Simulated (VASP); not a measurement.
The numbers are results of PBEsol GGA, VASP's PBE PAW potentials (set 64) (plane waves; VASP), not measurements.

Input for VASP

POSCAR:
```
Ge
1
    4.1121131105     0.0000000000     0.0000000000
    0.0000000000     4.1121131105     0.0000000000
    0.0000000000     0.0000000000     5.5506259685
Ge
4
Direct
  0.0000000000   0.0000000000   0.0000000000
  0.5000000000   0.0000000000   0.2500000000
  0.5000000000   0.5000000000   0.5000000000
  0.0000000000   0.5000000000   0.7500000000
```

INCAR:
```
SYSTEM  =  Ge
PREC  =  Accurate; ENCUT  =  500; LREAL  =  .FALSE.
LASPH  =  .TRUE.
EDIFF  =  1E-6; NELM  =  100; ALGO  =  Normal
LMAXMIX  =  4
ISMEAR  =  0; SIGMA  =  0.05
GGA  =  PS
IBRION  =  2; NSW  =  30; ISIF  =  3
EDIFFG  =  -0.01
LWAVE  =  .FALSE.; LCHARG  =  .FALSE.
LATTICE_CONSTRAINTS  =  .FALSE. .FALSE. .TRUE.
```

**KPOINTS**
```
Regular mesh
0
G
  6 6 4
0 0 0
```

POTCAR, in this order: Ge_d (PBE.64 set). Program: vasp_std.

The run wrote:

File OSZICAR:
```
       N       E                     dE             d eps       ncg     rms          rms(c)
DAV:   1     0.487678940982E+03    0.48768E+03   -0.28446E+04  2173   0.449E+03
DAV:   2     0.635772262439E+02   -0.42410E+03   -0.41785E+03  1980   0.829E+02
DAV:   3    -0.158476583222E+02   -0.79425E+02   -0.78487E+02  2296   0.215E+02
DAV:   4    -0.198705890098E+02   -0.40229E+01   -0.39841E+01  2154   0.573E+01
DAV:   5    -0.199599863062E+02   -0.89397E-01   -0.89374E-01  2331   0.939E+00    0.441E+00
DAV:   6    -0.197790649426E+02    0.18092E+00   -0.99471E-02  2474   0.315E+00    0.252E+00
DAV:   7    -0.196841290769E+02    0.94936E-01   -0.13941E-01  2113   0.299E+00    0.199E-01
DAV:   8    -0.196864417240E+02   -0.23126E-02   -0.17713E-02  2287   0.159E+00    0.960E-02
DAV:   9    -0.196868225127E+02   -0.38079E-03   -0.40045E-04  2560   0.134E-01    0.350E-02
DAV:  10    -0.196868825856E+02   -0.60073E-04   -0.10538E-04  2454   0.117E-01    0.681E-03
DAV:  11    -0.196868857762E+02   -0.31906E-05   -0.63123E-06  1844   0.192E-02    0.177E-03
DAV:  12    -0.196868860567E+02   -0.28050E-06   -0.48912E-07  1473   0.813E-03
   1 F= -.19686886E+02 E0= -.19686647E+02  d E =-.196869E+02
       N       E                     dE             d eps       ncg     rms          rms(c)
DAV:   1    -0.196871882707E+02   -0.30249E-03   -0.48428E-03  2497   0.951E-01    0.109E-01
DAV:   2    -0.196869859166E+02    0.20235E-03   -0.55215E-04  2368   0.398E-01    0.600E-02
DAV:   3    -0.196868984348E+02    0.87482E-04   -0.16139E-04  2686   0.196E-01    0.118E-02
DAV:   4    -0.196868973090E+02    0.11259E-05   -0.35281E-05  2209   0.792E-02    0.498E-03
DAV:   5    -0.196868974999E+02   -0.19095E-06   -0.10756E-06  1368   0.131E-02
   2 F= -.19686897E+02 E0= -.19686668E+02  d E =-.114432E-04
```

OUTCAR:
```
------------------------ aborting loop because EDIFF is reached ----------------------------------------
  FORCE on cell =-STRESS in cart. coord.  units (eV):
  Direction    XX          YY          ZZ          XY          YZ          ZX
  --------------------------------------------------------------------------------------
  Total       -1.4320092     -1.4320092      0.0208597      0.0000000      0.0000000     -0.0000000
  in kB      -24.4595233    -24.4595233      0.3562952      0.0000000      0.0000000     -0.0000000
  external PRESSURE =     -16.1875838 kB  Pullay stress =       0.0000000 kB
  volume of cell :       93.80
      direct lattice vectors                 reciprocal lattice vectors
     4.112113111  0.000000000  0.000000000     0.243183972  0.000000000  0.000000000
     0.000000000  4.112113111  0.000000000     0.000000000  0.243183972  0.000000000
     0.000000000  0.000000000  5.547257060     0.000000000  0.000000000  0.180269273
 POSITION                                       TOTAL-FORCE (eV/Angst)
 -----------------------------------------------------------------------------------
      0.00000      0.00000      5.54726        -0.000000      0.000000      0.000000
      2.05606      4.11211      1.38681        -0.000000     -0.000000      0.000000
      2.05606      2.05606      2.77363        -0.000000      0.000000      0.000000
      0.00000      2.05606      4.16044         0.000000     -0.000000      0.000000
 -----------------------------------------------------------------------------------
    total drift:                                0.000000      0.000000      0.000000
  FREE ENERGIE OF THE ION-ELECTRON SYSTEM (eV)
  ---------------------------------------------------
  free  energy   TOTEN  =       -19.6868974999 eV

  energy  without entropy=      -19.6864381236  energy(sigma->0) =      -19.68666781

 reached required accuracy - stopping structural energy minimisation
```
(Selected blocks of OUTCAR.)

**CONTCAR**
```
Ge
   1.00000000000000
     4.1121131105000002    0.0000000000000000    0.0000000000000000
     0.0000000000000000    4.1121131105000002    0.0000000000000000
     0.0000000000000000    0.0000000000000000    5.5472570600005957
  Ge
     4
Direct
     0.0000000000000000    0.0000000000000000    1.0000000000000000
     0.5000000000000000    1.0000000000000000    0.2500000000000000
     0.5000000000000000    0.5000000000000000    0.5000000000000000
     0.0000000000000000    0.5000000000000000    0.7500000000000000
```

The compound is Ge in the diamond structure. This cell stands for a film (bulk, without surfaces) held at a nominal in-plane strain of +2 % and +2 %, with only c free to relax. The 6 × 6 × 4 mesh is coarse for Ge, whose gap is nearly closed at this level, and samples the axes unequally, so the relaxed c, the stresses and the strain's zero are rough. Symmetry was kept, so distortions that lower it aren't found.
